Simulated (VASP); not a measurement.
# Initial- and final-state core-level shifts of Al5Ir3

Which atoms of Al5Ir3 bind their core electrons more tightly, and does the hole change the order?

Method: PBE; plane waves and PAW (Al, Ir), in the first sound run; inputs show where later runs differ, in VASP 6.6.1.

## 1. The starting structure

The cell holds 16 atoms: 10 Al and 6 Ir. Its edges and angles: a = 7.956 Å, b = 9.329 Å, c = 11.251 Å, α = 90.0°, β = 135.0°, γ = 129.8°. It derives from Al and Ir. Random alloy: site Al, solute Ir, share 0.375, order random, lattice volume linear between typed atomic volumes.

Coordinates:

```xyz
16
Lattice="-7.9559 0.0000 0.0000 5.9669 -5.9669 3.9779 7.9559 7.9559 0.0000" Properties=species:S:1:pos:R:3 pbc="T T T"
Al    3.9779   -1.9890    1.9890
Al    7.9559    1.9890    1.9890
Al    0.0000    0.0000    0.0000
Al    1.9890    1.9890    0.0000
Al    3.9779    3.9779    0.0000
Al    0.0000   -1.9890    1.9890
Al    3.9779    1.9890    1.9890
Al    5.9669    3.9779    1.9890
Al    0.0000    3.9779    0.0000
Al    1.9890    5.9669    0.0000
Ir    5.9669    0.0000    1.9890
Ir    9.9449    3.9779    1.9890
Ir    5.9669    5.9669    0.0000
Ir    1.9890    0.0000    1.9890
Ir   -3.9779    0.0000    0.0000
Ir   -1.9890    1.9890    0.0000
```

## 2. Relaxation

The atoms are relaxed first inside the given cell, which is kept (ISIF = 0), since core levels depend on the positions.

Input file INCAR:

```
SYSTEM = Al5Ir3
PREC = Normal
ENCUT = 330
EDIFF = 1E-05
NELM = 100
ISMEAR = 0
SIGMA = 0.1
LREAL = Auto
ALGO = Fast
GGA = PE
NBANDS = 58
LASPH = .TRUE.
LWAVE = .FALSE.
LCHARG = .FALSE.
KPAR = 8
IBRION = 2
NSW = 50
ISIF = 0
EDIFFG = -0.05
```

Input file POSCAR:

```
Al5Ir3
1.0
   -7.9558933610      0.0000000000      0.0000000000
    5.9669200207     -5.9669200207      3.9779466805
    7.9558933610      7.9558933610      0.0000000000
Al Ir
10 6
Direct
    0.0000000000      0.5000000000      0.1250000000
    0.0000000000      0.5000000000      0.6250000000
    0.0000000000      0.0000000000      0.0000000000
    0.0000000000      0.0000000000      0.2500000000
    0.0000000000      0.0000000000      0.5000000000
    0.5000000000      0.5000000000      0.1250000000
    0.5000000000      0.5000000000      0.6250000000
    0.5000000000      0.5000000000      0.8750000000
    0.5000000000      0.0000000000      0.5000000000
    0.5000000000      0.0000000000      0.7500000000
    0.0000000000      0.5000000000      0.3750000000
    0.0000000000      0.5000000000      0.8750000000
    0.0000000000      0.0000000000      0.7500000000
    0.5000000000      0.5000000000      0.3750000000
    0.5000000000      0.0000000000      0.0000000000
    0.5000000000      0.0000000000      0.2500000000
```

Input file KPOINTS:

```
Automatic mesh
0
Gamma
7 5 4
0 0 0
```

The projector-augmented-wave data sets are Al and Ir (PBE family, release 64).

Started as:

```
$ mpirun -np 8 vasp_std
```

What it wrote:

```text
[banner, memory and clock lines left out]
running    8 mpi-ranks, on    1 nodes
 distrk:  each k-point on    1 cores,    8 groups
 distr:  one band on    1 cores,    1 groups

 POSCAR found type information on POSCAR AlIr
 POSCAR found :  2 types and      16 ions
|                                                                             |
|           W    W    AA    RRRRR   N    N  II  N    N   GGGG   !!!           |
|           W    W   A  A   R    R  NN   N  II  NN   N  G    G  !!!           |
|           W    W  A    A  R    R  N N  N  II  N N  N  G       !!!           |
|           W WW W  AAAAAA  RRRRR   N  N N  II  N  N N  G  GGG   !            |
|           WW  WW  A    A  R   R   N   NN  II  N   NN  G    G                |
|           W    W  A    A  R    R  N    N  II  N    N   GGGG   !!!           |
|                                                                             |
|     For optimal performance we recommend to set                             |
|       NCORE = 2 up to number-of-cores-per-socket                            |
|     NCORE specifies how many cores store one orbital (NPAR=cpu/NCORE).      |
|     This setting can greatly improve the performance of VASP for DFT.       |
|     The default, NCORE=1 might be grossly inefficient on modern             |
|     multi-core architectures or massively parallel machines. Do your        |
|     Unfortunately you need to use the default for GW and RPA                |
|     calculations (for HF NCORE is supported but not extensively tested      |
|     yet).                                                                   |
|                                                                             |

 LDA part: xc-table for (Slater+PW92), standard interpolation
|                                                                             |
|           W    W    AA    RRRRR   N    N  II  N    N   GGGG   !!!           |
|           W    W   A  A   R    R  NN   N  II  NN   N  G    G  !!!           |
|           W    W  A    A  R    R  N N  N  II  N N  N  G       !!!           |
|           W WW W  AAAAAA  RRRRR   N  N N  II  N  N N  G  GGG   !            |
|           WW  WW  A    A  R   R   N   NN  II  N   NN  G    G                |
|           W    W  A    A  R    R  N    N  II  N    N   GGGG   !!!           |
|                                                                             |
|     Your reciprocal lattice and k-lattice belong to different lattice       |
|     classes:                                                                |
|                                                                             |
|        The reciprocal lattice is base-centered monoclinic,                  |
|        whereas your k-lattice is triclinic.                                 |
|                                                                             |
|     Results are often still useful ...                                      |
|                                                                             |

 POSCAR, INCAR and KPOINTS ok, starting setup
 FFT: planning ... GRIDC
 FFT: planning ... GRID_SOFT
 FFT: planning ... GRID
 WAVECAR not read
 entering main loop
       N       E                     dE             d eps       ncg     rms          rms(c)
DAV:   1     0.363212857698E+03    0.36321E+03   -0.24919E+04  8236   0.881E+02
DAV:   2    -0.647911249221E+02   -0.42800E+03   -0.39374E+03  8348   0.284E+02
DAV:   3    -0.101267795621E+03   -0.36477E+02   -0.33913E+02 10976   0.674E+01
DAV:   4    -0.102737323734E+03   -0.14695E+01   -0.14511E+01 10600   0.152E+01
DAV:   5    -0.102776272128E+03   -0.38948E-01   -0.38871E-01 10192   0.229E+00    0.259E+01
RMM:   6    -0.100093379371E+03    0.26829E+01   -0.28646E+01  8236   0.255E+01    0.124E+01
RMM:   7    -0.979904272980E+02    0.21030E+01   -0.40538E+00  8236   0.136E+01    0.571E+00
RMM:   8    -0.978403764565E+02    0.15005E+00   -0.11914E+00  8298   0.510E+00    0.342E+00
RMM:   9    -0.976686460292E+02    0.17173E+00   -0.48837E-01  8265   0.346E+00    0.124E+00
RMM:  10    -0.976741161510E+02   -0.54701E-02   -0.24871E-01  9390   0.150E+00    0.818E-01
RMM:  11    -0.976660037731E+02    0.81124E-02   -0.32949E-02  8369   0.758E-01    0.350E-01
RMM:  12    -0.976662806115E+02   -0.27684E-03   -0.11927E-02  8675   0.427E-01    0.255E-01
RMM:  13    -0.976659045830E+02    0.37603E-03   -0.35381E-03  8643   0.253E-01    0.130E-01
RMM:  14    -0.976659372549E+02   -0.32672E-04   -0.13583E-03  9397   0.126E-01    0.596E-02
RMM:  15    -0.976659349194E+02    0.23355E-05   -0.21490E-04  8534   0.688E-02    0.319E-02
RMM:  16    -0.976659366475E+02   -0.17281E-05   -0.85616E-05  7971   0.368E-02
   1 F= -.97665937E+02 E0= -.97646000E+02  d E =-.976659E+02
 curvature:   0.00 expect dE= 0.000E+00 dE for cont linesearch  0.000E+00
 trial: gam= 0.00000 g(F)=  0.969E+00 g(S)=  0.000E+00 ort = 0.000E+00 (trialstep = 0.100E+01)
 search vector abs. value=  0.969E+00
 bond charge predicted
       N       E                     dE             d eps       ncg     rms          rms(c)
DAV:   1    -0.982510140835E+02   -0.58508E+00   -0.14193E+02  8244   0.376E+01    0.196E+00
RMM:   2    -0.984428496641E+02   -0.19184E+00   -0.24122E+00  8236   0.933E+00    0.200E+00
RMM:   3    -0.985048773924E+02   -0.62028E-01   -0.95540E-01 10370   0.404E+00    0.112E+00
RMM:   4    -0.984993319631E+02    0.55454E-02   -0.74909E-02  9139   0.101E+00    0.108E+00
RMM:   5    -0.984921711309E+02    0.71608E-02   -0.93014E-03  8299   0.445E-01    0.853E-01
RMM:   6    -0.984856859680E+02    0.64852E-02   -0.39612E-02  8392   0.743E-01    0.267E-01
RMM:   7    -0.984865590236E+02   -0.87306E-03   -0.12401E-02  8598   0.509E-01    0.206E-01
RMM:   8    -0.984856049884E+02    0.95404E-03   -0.23122E-03  8359   0.255E-01    0.107E-01
RMM:   9    -0.984851443137E+02    0.46067E-03   -0.17635E-03  8236   0.149E-01    0.488E-02
RMM:  10    -0.984851551644E+02   -0.10851E-04   -0.28503E-04  8613   0.766E-02    0.339E-02
RMM:  11    -0.984851613282E+02   -0.61638E-05   -0.62177E-05  7390   0.334E-02
   2 F= -.98485161E+02 E0= -.98467162E+02  d E =-.819225E+00
[... from here on, the cycles between the ionic steps are left out ...]
   3 F= -.99263414E+02 E0= -.99246016E+02  d E =-.159748E+01
   4 F= -.99314422E+02 E0= -.99297860E+02  d E =-.164849E+01
   5 F= -.99585534E+02 E0= -.99569163E+02  d E =-.271112E+00
   6 F= -.99695680E+02 E0= -.99680256E+02  d E =-.381258E+00
   7 F= -.99853358E+02 E0= -.99838352E+02  d E =-.157678E+00
   8 F= -.99879164E+02 E0= -.99863606E+02  d E =-.183484E+00
   9 F= -.99944150E+02 E0= -.99928285E+02  d E =-.649862E-01
  10 F= -.99946840E+02 E0= -.99931046E+02  d E =-.676762E-01
  11 F= -.99988445E+02 E0= -.99973699E+02  d E =-.416048E-01
  12 F= -.99993531E+02 E0= -.99979340E+02  d E =-.466913E-01
  13 F= -.10002365E+03 E0= -.10001031E+03  d E =-.301231E-01
  14 F= -.10002479E+03 E0= -.10001162E+03  d E =-.312556E-01
  15 F= -.10003800E+03 E0= -.10002520E+03  d E =-.132166E-01
  16 F= -.10003804E+03 E0= -.10002523E+03  d E =-.132539E-01
  17 F= -.10004214E+03 E0= -.10002927E+03  d E =-.409617E-02
  18 F= -.10004223E+03 E0= -.10002938E+03  d E =-.419178E-02
 curvature:  -1.50 expect dE=-0.148E-02 dE for cont linesearch -0.172E-05
 trial: gam= 0.23453 g(F)=  0.991E-03 g(S)=  0.000E+00 ort = 0.769E-04 (trialstep = 0.247E+01)
 search vector abs. value=  0.131E-02
 bond charge predicted
       N       E                     dE             d eps       ncg     rms          rms(c)
DAV:   1    -0.100042908973E+03   -0.68070E-03   -0.76915E-01  8240   0.272E+00    0.818E-02
RMM:   2    -0.100043504528E+03   -0.59555E-03   -0.80148E-03  8236   0.450E-01    0.691E-02
RMM:   3    -0.100043686760E+03   -0.18223E-03   -0.22188E-03 10066   0.208E-01    0.495E-02
RMM:   4    -0.100043670370E+03    0.16391E-04   -0.29343E-04  9402   0.647E-02    0.425E-02
RMM:   5    -0.100043635171E+03    0.35198E-04   -0.70339E-05  7609   0.324E-02    0.248E-02
RMM:   6    -0.100043632203E+03    0.29687E-05   -0.10688E-04  7817   0.388E-02    0.123E-02
RMM:   7    -0.100043630237E+03    0.19662E-05   -0.19081E-05  5335   0.249E-02
  19 F= -.10004363E+03 E0= -.10003065E+03  d E =-.139754E-02
 trial-energy change:   -0.001398  1 .order   -0.001503   -0.002489   -0.000517
 step:   3.7167(harm=  3.1119)  dis= 0.00893  next Energy=  -100.043748 (dE=-0.151E-02)
 reached required accuracy - stopping structural energy minimisation
```

It took 20 min on 8 MPI ranks of Intel Xeon Platinum 8488C (Sapphire Rapids), shared host; peak memory 4.6 GiB.

The logs omit lines about the potential files and the build; timing stands in the text.

From OUTCAR (step 2):

```text
ion  position               nearest neighbor table
   1  0.000  0.500  0.125-   9 2.81  16 2.81  10 2.81  15 2.81  11 2.81   8 2.81  12 2.81  14 2.81
                            13 2.81   5 2.81   5 2.81  13 2.81
   2  0.000  0.500  0.625-  10 2.81  15 2.81   9 2.81  16 2.81   8 2.81  14 2.81  11 2.81  12 2.81
                             4 2.81   3 2.81   4 2.81   3 2.81
   3  0.000  0.000  0.000-   6 2.81  14 2.81   7 2.81   8 2.81  16 2.81  10 2.81  13 2.81   4 2.81
                             2 2.81  11 2.81   2 2.81  11 2.81
   4  0.000  0.000  0.250-   7 2.81  14 2.81   6 2.81   8 2.81   5 2.81  15 2.81   3 2.81   9 2.81
                            12 2.81   2 2.81  12 2.81   2 2.81
   5  0.000  0.000  0.500-   7 2.81   8 2.81   6 2.81  14 2.81  13 2.81  16 2.81   4 2.81  10 2.81
                             1 2.81  12 2.81   1 2.81  12 2.81
   6  0.500  0.500  0.125-   4 2.81   5 2.81   3 2.81  13 2.81  14 2.81  12 2.81   8 2.81  11 2.81
                            10 2.81   9 2.81   9 2.81  10 2.81
   7  0.500  0.500  0.625-   3 2.81  13 2.81   4 2.81   5 2.81  14 2.81  11 2.81  12 2.81   8 2.81
                            16 2.81  15 2.81  16 2.81  15 2.81
   8  0.500  0.500  0.875-   3 2.81   4 2.81   5 2.81  13 2.81   7 2.81   2 2.81   1 2.81   6 2.81
                             9 2.81  16 2.81  16 2.81   9 2.81
   9  0.500  0.000  0.500-   2 2.81  12 2.81   1 2.81  11 2.81  16 2.81   4 2.81  10 2.81  13 2.81
                             6 2.81   8 2.81   8 2.81   6 2.81
  10  0.500  0.000  0.750-   1 2.81  12 2.81   2 2.81  11 2.81  15 2.81   5 2.81   9 2.81   3 2.81
                            14 2.81   6 2.81  14 2.81   6 2.81
  11  0.000  0.500  0.375-   9 2.81  10 2.81  15 2.81  16 2.81   2 2.81   6 2.81   7 2.81   1 2.81
                             3 2.81  13 2.81   3 2.81  13 2.81
  12  0.000  0.500  0.875-  15 2.81  16 2.81   9 2.81  10 2.81   2 2.81   7 2.81   6 2.81   1 2.81
                             5 2.81   4 2.81   5 2.81   4 2.81
  13  0.000  0.000  0.750-   6 2.81   8 2.81   7 2.81  14 2.81  15 2.81   9 2.81   3 2.81   5 2.81
                            11 2.81   1 2.81   1 2.81  11 2.81
  14  0.500  0.500  0.375-   5 2.81  13 2.81   3 2.81   4 2.81   2 2.81   1 2.81   6 2.81   7 2.81
                            15 2.81  10 2.81  15 2.81  10 2.81
  15  0.500  0.000  0.000-   1 2.81  11 2.81   2 2.81  12 2.81  16 2.81  13 2.81  10 2.81   4 2.81
                             7 2.81  14 2.81  14 2.81   7 2.81
  16  0.500  0.000  0.250-   2 2.81  11 2.81   1 2.81  12 2.81  15 2.81   3 2.81   9 2.81   5 2.81
                             8 2.81   7 2.81   7 2.81   8 2.81

  LATTYP: Found a base centered monoclinic cell.
 ALAT       =     9.7439395911
 B/A-ratio  =     1.1547005384
 C/A-ratio  =     0.5000000000
 COS(beta)  =    -0.3333333333

 Subroutine GETGRP returns: Found  1 space group operations
 (whereof  1 operations were pure point group operations)

The static configuration has the point symmetry C_1 .

 Found     71 irreducible k-points:

   k-points           NKPTS =     71   k-points in BZ     NKDIM =     71   number of bands    NBANDS=     58

   dimension x,y,z NGX =    36 NGY =   42 NGZ =   50
   dimension x,y,z NGXF=    72 NGYF=   84 NGZF=  100

   ENCUT  =  330.0 eV  24.25 Ry    4.92 a.u.  11.78 13.82 16.67*2*pi/ulx,y,z

   NELECT =      84.0000    total number of electrons

 k-points in reciprocal lattice and weights: Automatic mesh
   0.00000000  0.00000000  0.00000000       0.007
   0.14285714  0.00000000  0.00000000       0.014
   0.28571429 -0.00000000  0.00000000       0.014
   0.42857143 -0.00000000  0.00000000       0.014
   0.00000000  0.20000000  0.00000000       0.014
   0.14285714  0.20000000  0.00000000       0.014
   0.28571429  0.20000000  0.00000000       0.014
   0.42857143  0.20000000  0.00000000       0.014
  -0.42857143  0.20000000  0.00000000       0.014
[...]
-0.28571429  0.40000000  0.50000000       0.014
  -0.14285714  0.40000000  0.50000000       0.014

 average (electrostatic) potential at core
       1 -72.3567       2 -72.3628       3 -72.2206       4 -72.2252       5 -72.2351
       6 -72.2950       7 -72.2625       8 -72.1688       9 -72.0636      10 -71.8801
      11 -49.9522      12 -49.9058      13 -50.0278      14 -49.9747      15 -49.6290
      16 -49.9366

 E-fermi :   8.1270

 k-point     1 :       0.0000    0.0000    0.0000
  band No.  band energies     occupation
    ...
     38       7.1212      2.00000
     39       7.4315      2.00000
     40       7.4989      2.00000
     41       7.5151      2.00000
     42       8.0446      1.75596
     43       8.5097      0.00000
     44       8.8475      0.00000
     45       9.2388      0.00000
     46       9.7279      0.00000
     47      10.4980      0.00000
    ...

 k-point     2 :       0.1429    0.0000    0.0000
  band No.  band energies     occupation
    ...
     38       6.8740      2.00000
     39       7.0755      2.00000
     40       7.2320      2.00000
     41       7.3716      2.00000
     42       7.5732      2.00000
     43       8.7601      0.00000
     44       9.0808      0.00000
     45       9.5679      0.00000
     46       9.8399      0.00000
     47      10.0118      0.00000
    ...

 k-point     3 :       0.2857   -0.0000    0.0000
  band No.  band energies     occupation
    ...
     39       7.1550      2.00000
     40       7.3721      2.00000
     41       7.4885      2.00000
     42       8.0077      1.90842
     43       8.0508      1.71840
     44       8.4893      0.00000
     45       9.0684      0.00000
     46       9.2676      0.00000
     47       9.6707      0.00000
     48      10.0742      0.00000
    ...

  energy-cutoff  :      330.00
  volume of cell :      251.79
      direct lattice vectors                 reciprocal lattice vectors
    -7.955893361  0.000000000  0.000000000    -0.125692987  0.125692987  0.377078961
     5.966920021 -5.966920021  3.977946681     0.000000000  0.000000000  0.251385974
     7.955893361  7.955893361  0.000000000     0.000000000  0.125692987  0.188539480

 POSITION                                       TOTAL-FORCE (eV/Angst)
 -----------------------------------------------------------------------------------
     -3.82805     -1.63993      1.91245        -0.010071     -0.018176     -0.012714
      0.12620      2.06373      1.93701         0.000606      0.003819     -0.001410
      7.68040      7.85517      0.01647        -0.004183      0.008251      0.006846
      0.20759     -4.04522      3.96450         0.003916      0.012097      0.010833
      2.01399     -1.99255      3.87353        -0.006784     -0.007502      0.009565
     -0.04436     -2.08412      1.94167         0.006668     -0.003711     -0.010678
      3.76344      1.43585      2.13905         0.024674     -0.015030      0.017537
      5.76093      3.92097      2.10309        -0.001712     -0.022451      0.012988
      6.06668     -1.88916      3.96678        -0.004019      0.001991      0.005433
      2.09961      6.12991      0.05997        -0.020861     -0.000458     -0.012188
      6.30405      0.07637      2.17601         0.007018      0.020216     -0.012475
      2.01036      4.06206      1.68720        -0.003875      0.028267     -0.018527
      5.98265      5.59812      0.17437        -0.000379     -0.001775      0.027015
      1.51026     -0.08819      1.86809        -0.005284      0.010565      0.001762
      1.94790     -5.88727      3.94548         0.004330      0.001001     -0.014242
     -1.82218      2.39606      0.05791         0.009953     -0.017104     -0.009746
 -----------------------------------------------------------------------------------
    total drift:                               -0.034755      0.009037     -0.001419

  FREE ENERGIE OF THE ION-ELECTRON SYSTEM (eV)
  ---------------------------------------------------
  free  energy   TOTEN  =      -100.0436302366 eV

  energy  without entropy=     -100.0176719394  energy(sigma->0) =     -100.03065109

 reached required accuracy - stopping structural energy minimisation

[... 3 further parts left out ...]
```

CONTCAR:

```
Al5Ir3
   1.00000000000000
    -7.9558933610000002    0.0000000000000000    0.0000000000000000
     5.9669200206999999   -5.9669200206999999    3.9779466805000001
     7.9558933610000002    7.9558933610000002    0.0000000000000000
  Al              Ir
    10     6
Direct
     0.9961764540536785    0.4807640178599174    0.1544447621930372
     0.9739385890264571    0.4869369609991480    0.6245986754879814
     0.0281788607196708    0.0041410572850013    0.9904453644779736
     0.9603801432919256    0.9966189987974274    0.2390078762722151
     0.9570335407298358    0.9737513368120752    0.4798643248852781
     0.4757797562013364    0.4881080965362012    0.1041223181860798
     0.5140301462704062    0.5377281561645867    0.5837722145162917
     0.5617600541329667    0.5286865622455840    0.8893532544071742
     0.4957943201044856    0.9971919300925279    0.5104395447825422
     0.5291920860175757    0.0150746734323061    0.7817924906193187
     0.0377532838374628    0.5470194789518704    0.4198634462797687
     0.8940909392435995    0.4241377914438749    0.8286753880021693
     0.0174178574297400    0.0438338525113313    0.7365200726270889
     0.5035026407110879    0.4696114588649115    0.3411236889646886
     0.5029323140229254    0.9918384159860040    0.0038904809778545
     0.5520390142068460    0.0145572120172332    0.3120860973205378
```

(Continued in part 2 of 3.)

[Lines on the potential files, build, host, timing and source positions are cut from VASP's logs without a mark.]

[Logs are printed without paths, hosts, clocks, repeated set-up lines and the standing remarks that a program may print on its own settings, such as how far it seeks lower states.]

[Hosts, paths, dates, database ids (printed as entryN), source tags and the programs' standing remarks are cut or masked in the printed files.]
